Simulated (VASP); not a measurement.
Calculation: PBE GGA, VASP's PBE PAW potentials (set 64) (plane waves; VASP).

VASP input:

**KPOINTS**
```
Automatic mesh
0
Gamma
9 9 7
0 0 0
```

INCAR:
```
# general
SYSTEM = MgB2
PREC   = Accurate
ENCUT  = 520
LREAL  = .False.   # projection in real space or not
LASPH  = .True.   # aspherical one-centre terms

# electronic loop
EDIFF  = 1E-6   # SCF stop (eV)
NELM   = 100   # most electronic steps
ALGO   = Normal

# smearing
ISMEAR = 1
SIGMA  = 0.1   # width (eV)

# functional
GGA    = PE   # PBE

# ions
ISIF   = 2

# output
LWAVE  = .False.
LCHARG = .False.
```

### POSCAR
```
MgB2
1
    1.5450000000    -2.6760180000     0.0000000000
    1.5450000000     2.6760180000     0.0000000000
    0.0000000000     0.0000000000     3.5200000000
Mg B
1 2
Direct
  0.0000000000   0.0000000000   0.0000000000
  0.3333330000   0.6666670000   0.5000000000
  0.6666670000   0.3333330000   0.5000000000
```

POTCAR, in this order: Mg B (PBE.64 set). Program: vasp_std.

The run wrote:

**OUTCAR**
```
 ion  position               nearest neighbor table
   1  0.000  0.000  0.000-   2 2.51   3 2.51   2 2.51   3 2.51   3 2.51   3 2.51   2 2.51   2 2.51
                             3 2.51   3 2.51   2 2.51   2 2.51
   2  0.333  0.667  0.500-   3 1.78   3 1.78   3 1.78   1 2.51   1 2.51   1 2.51   1 2.51   1 2.51
                             1 2.51
   3  0.667  0.333  0.500-   2 1.78   2 1.78   2 1.78   1 2.51   1 2.51   1 2.51   1 2.51   1 2.51
                             1 2.51
  LATTYP: Found a hexagonal cell.
 ALAT       =     3.0899995690
 C/A-ratio  =     1.1391587349
 Subroutine PRICEL returns:
 Original cell was already a primitive cell.
 Subroutine GETGRP returns: Found 24 space group operations
The static configuration has the point symmetry D_6h.
The dynamic configuration has the point symmetry D_6h.
 Subroutine INISYM returns: Found 24 space group operations
 Subroutine IBZKPT returns following result:
 Found     48 irreducible k-points:

 Following reciprocal coordinates:
            Coordinates               Weight
  0.000000  0.000000  0.000000      1.000000
  0.111111  0.000000  0.000000      6.000000
  0.222222  0.000000  0.000000      6.000000
  0.333333  0.000000  0.000000      6.000000
  0.444444  0.000000  0.000000      6.000000
  0.111111  0.111111  0.000000      6.000000
  0.222222  0.111111  0.000000     12.000000
  0.333333  0.111111  0.000000     12.000000
  0.444444  0.111111  0.000000      6.000000
  0.222222  0.222222  0.000000      6.000000
  0.333333  0.222222  0.000000     12.000000
  0.333333  0.333333  0.000000      2.000000
  0.000000  0.000000  0.142857      2.000000
  0.111111  0.000000  0.142857     12.000000
  0.222222  0.000000  0.142857     12.000000
  0.333333  0.000000  0.142857     12.000000
  0.444444  0.000000  0.142857     12.000000
  0.111111  0.111111  0.142857     12.000000
  0.222222  0.111111  0.142857     24.000000
  0.333333  0.111111  0.142857     24.000000
  0.444444  0.111111  0.142857     12.000000
  0.222222  0.222222  0.142857     12.000000
  0.333333  0.222222  0.142857     24.000000
  0.333333  0.333333  0.142857      4.000000
  0.000000  0.000000  0.285714      2.000000
  0.111111  0.000000  0.285714     12.000000
  0.222222  0.000000  0.285714     12.000000
  0.333333  0.000000  0.285714     12.000000
  0.444444  0.000000  0.285714     12.000000
  0.111111  0.111111  0.285714     12.000000
  0.222222  0.111111  0.285714     24.000000
  0.333333  0.111111  0.285714     24.000000
  0.444444  0.111111  0.285714     12.000000
  0.222222  0.222222  0.285714     12.000000
  0.333333  0.222222  0.285714     24.000000
  0.333333  0.333333  0.285714      4.000000
  0.000000  0.000000  0.428571      2.000000
  0.111111  0.000000  0.428571     12.000000
  0.222222  0.000000  0.428571     12.000000
  0.333333  0.000000  0.428571     12.000000
   k-points           NKPTS =     48   k-points in BZ     NKDIM =     48   number of bands    NBANDS=      8
   number of dos      NEDOS =    301   number of ions     NIONS =      3
   total plane-waves  NPLWV =  16128
   dimension x,y,z NGX =    24 NGY =   24 NGZ =   28
   dimension x,y,z NGXF=    48 NGYF=   48 NGZF=   56
   ions per type =               1   2
   PREC   = accura    normal or accurate (medium, high low for compatibility)
   ISTART =      0    job   : 0-new  1-cont  2-samecut
   ICHARG =      2    charge: 1-file 2-atom 10-const
   ISPIN  =      1    spin polarized calculation?
   LNONCOLLINEAR =      F non collinear calculations
   LSORBIT =      F    spin-orbit coupling
   INIWAV =      1    electr: 0-lowe 1-rand  2-diag
   ENCUT  =  520.0 eV  38.22 Ry    6.18 a.u.   5.75  5.75  6.54*2*pi/ulx,y,z
...
```

File OSZICAR:
```
       N       E                     dE             d eps       ncg     rms          rms(c)
DAV:   1     0.501890908233E+01    0.50189E+01   -0.38419E+03   800   0.830E+02
DAV:   2    -0.166888357330E+02   -0.21708E+02   -0.20844E+02  1128   0.108E+02
DAV:   3    -0.169730770357E+02   -0.28424E+00   -0.28382E+00  1024   0.149E+01
DAV:   4    -0.169735452894E+02   -0.46825E-03   -0.46825E-03  1160   0.574E-01
DAV:   5    -0.169735455337E+02   -0.24429E-06   -0.24467E-06  1008   0.960E-03    0.520E+00
DAV:   6    -0.155745393658E+02    0.13990E+01   -0.23596E+00   848   0.842E+00    0.242E+00
DAV:   7    -0.153250599468E+02    0.24948E+00   -0.10357E+00   896   0.552E+00    0.737E-01
DAV:   8    -0.153230570146E+02    0.20029E-02   -0.14598E-02   904   0.126E+00    0.620E-02
DAV:   9    -0.153229021470E+02    0.15487E-03   -0.71098E-04  1080   0.154E-01    0.419E-02
DAV:  10    -0.153229043167E+02   -0.21697E-05   -0.14897E-05   976   0.361E-02    0.297E-03
DAV:  11    -0.153229041734E+02    0.14323E-06   -0.78358E-07   928   0.610E-03
   1 F= -.15322904E+02 E0= -.15322774E+02  d E =-.390071E-03
```

OUTCAR:
```
------------------------ aborting loop because EDIFF is reached ----------------------------------------
  FORCE on cell =-STRESS in cart. coord.  units (eV):
  Direction    XX          YY          ZZ          XY          YZ          ZX
  --------------------------------------------------------------------------------------
  Total       -0.4891562     -0.4891560      0.0678504      0.0000000      0.0000000     -0.0000000
  in kB      -26.9257604    -26.9257504      3.7348481      0.0000000      0.0000000     -0.0000000
  external PRESSURE =     -16.7055542 kB  Pullay stress =       0.0000000 kB
  volume of cell :       29.11
      direct lattice vectors                 reciprocal lattice vectors
     1.545000000 -2.676018000  0.000000000     0.323624595 -0.186844782  0.000000000
     1.545000000  2.676018000  0.000000000     0.323624595  0.186844782  0.000000000
     0.000000000  0.000000000  3.520000000     0.000000000  0.000000000  0.284090909
 POSITION                                       TOTAL-FORCE (eV/Angst)
 -----------------------------------------------------------------------------------
      0.00000      0.00000      0.00000         0.000000      0.000000      0.000000
      1.54500      0.89201      1.76000         0.000000     -0.000000      0.000000
      1.54500     -0.89201      1.76000        -0.000000      0.000000      0.000000
 -----------------------------------------------------------------------------------
    total drift:                                0.000000     -0.000000      0.000000
  FREE ENERGIE OF THE ION-ELECTRON SYSTEM (eV)
  ---------------------------------------------------
  free  energy   TOTEN  =       -15.3229041734 eV

  energy  without entropy=      -15.3225141024  energy(sigma->0) =      -15.32277415
```
(Selected blocks of OUTCAR.)

**OUTCAR**
```
 val. band max:        5.2388672708   @ k =   0.4444   0.0000   0.0000

 cond. band min:       5.3484613543   @ k =   0.1111   0.0000   0.2857


 Fermi energy:         5.2579805947

 k-point     1 :       0.0000    0.0000    0.0000
  band No.  band energies     occupation
      1      -7.1443      2.00000
      2       2.3471      2.00000
      3       5.6068     -0.00001
      4       5.6069     -0.00001
      5       6.9322     -0.00000
      6      11.5199      0.00000
      7      11.5199      0.00000
      8      13.2593      0.00000

 k-point     2 :       0.1111    0.0000    0.0000
  band No.  band energies     occupation
      1      -6.9308      2.00000
      2       2.5551      2.00000
      3       4.5758      2.00000
      4       5.1356      2.07092
      5       7.1254     -0.00000
      6      11.3267      0.00000
      7      12.4211      0.00000
      8      13.7476      0.00000

 k-point     3 :       0.2222    0.0000    0.0000
  band No.  band energies     occupation
      1      -6.2947      2.00000
      2       2.4416      2.00000
      3       3.1700      2.00000
      4       4.2577      2.00000
      5       7.7016      0.00000
      6      10.6987      0.00000
      7      12.5923      0.00000
      8      14.5500      0.00000

 k-point     4 :       0.3333    0.0000    0.0000
  band No.  band energies     occupation
      1      -5.2510      2.00000
      2       0.1601      2.00000
      3       3.5264      2.00000
      4       4.1455      2.00000
      5       8.5245      0.00000
      6      10.2135      0.00000
      7      10.4395      0.00000
      8      13.8888      0.00000

 k-point     5 :       0.4444    0.0000    0.0000
  band No.  band energies     occupation
      1      -3.8498      2.00000
      2      -1.9055      2.00000
      3       3.1331      2.00000
      4       5.2389      1.31704
      5       8.6663      0.00000
      6       9.0555      0.00000
      7      10.4188      0.00000
...
```

The compound is MgB2 in the AlB2 type structure. The cell was not relaxed at this level.
